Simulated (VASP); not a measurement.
Input for VASP

KPOINTS:
```
Automatic mesh
0
Gamma
7 7 4
0 0 0
```

### INCAR
```
SYSTEM = Os2N
PREC = Accurate
ENCUT = 520
EDIFF = 1E-6
NELM = 100
ALGO = Normal
LREAL = .FALSE.
LASPH = .TRUE.
ISMEAR = 0
SIGMA = 0.05
GGA = PE
LMAXMIX = 6
LWAVE = .FALSE.
LCHARG = .FALSE.
ISIF = 2
```

**POSCAR**
```
Os2N
1
    2.7831719385     0.0000000000     0.0000000000
   -1.3915887325     2.4103596409     0.0000000000
    0.0000000000     0.0000000000     4.4899032025
N Os
1 2
Direct
  0.0000000000   0.0000000000   0.0000000000
  0.3333330000   0.6666670000   0.2520000000
  0.6666670000   0.3333330000   0.7480000000
```

POTCAR, in this order: N Os (PBE.64 set). Program: vasp_std.

### Question
One choice in this input is risky. Which, and does it do harm here?

### Answer
The risk: the lattice vectors carry noise near SYMPREC. Here it costs symmetry and work, not accuracy: VASP finds 4 symmetry operations instead of 12, and so needs 60 irreducible k-points instead of 28. The run (PBE GGA, plane waves, VASP's PBE PAW potentials (set 64)) still converges to nearly the same energy and pressure as with the clean hexagonal cell.
OSZICAR:
```
       N       E                     dE             d eps       ncg     rms          rms(c)
DAV:   1     0.165705312343E+03    0.16571E+03   -0.10275E+04  1680   0.145E+03
DAV:   2    -0.120178365805E+02   -0.17772E+03   -0.17017E+03  1782   0.468E+02
DAV:   3    -0.276730452252E+02   -0.15655E+02   -0.15161E+02  2354   0.105E+02
DAV:   4    -0.281134876693E+02   -0.44044E+00   -0.43304E+00  1818   0.214E+01
DAV:   5    -0.281248624782E+02   -0.11375E-01   -0.11363E-01  2440   0.244E+00    0.563E+01
DAV:   6    -0.256620650151E+02    0.24628E+01   -0.14414E+01  2490   0.337E+01    0.247E+01
DAV:   7    -0.254116479067E+02    0.25042E+00   -0.30406E+00  2398   0.160E+01    0.156E+01
DAV:   8    -0.253085529481E+02    0.10309E+00   -0.34187E-01  2448   0.590E+00    0.523E-01
DAV:   9    -0.253013064558E+02    0.72465E-02   -0.72510E-02  1802   0.211E+00    0.752E-01
DAV:  10    -0.253010860092E+02    0.22045E-03   -0.66706E-03  2226   0.105E+00    0.185E-01
DAV:  11    -0.253009820739E+02    0.10394E-03   -0.28185E-04  2126   0.193E-01    0.541E-02
DAV:  12    -0.253009767466E+02    0.53273E-05   -0.26789E-05  2202   0.422E-02    0.149E-02
DAV:  13    -0.253009753436E+02    0.14029E-05   -0.41518E-06  1728   0.190E-02    0.983E-03
DAV:  14    -0.253009753686E+02   -0.25022E-07   -0.27544E-07   966   0.649E-03
   1 F= -.25300975E+02 E0= -.25299761E+02  d E =-.242818E-02
```

The structure was generated: Os2N was put into the CdI2 type (P-3m1), which need not be its known phase. The cell was not relaxed at this level. The electron count is odd and the run is not spin-polarised, which forces a metal.
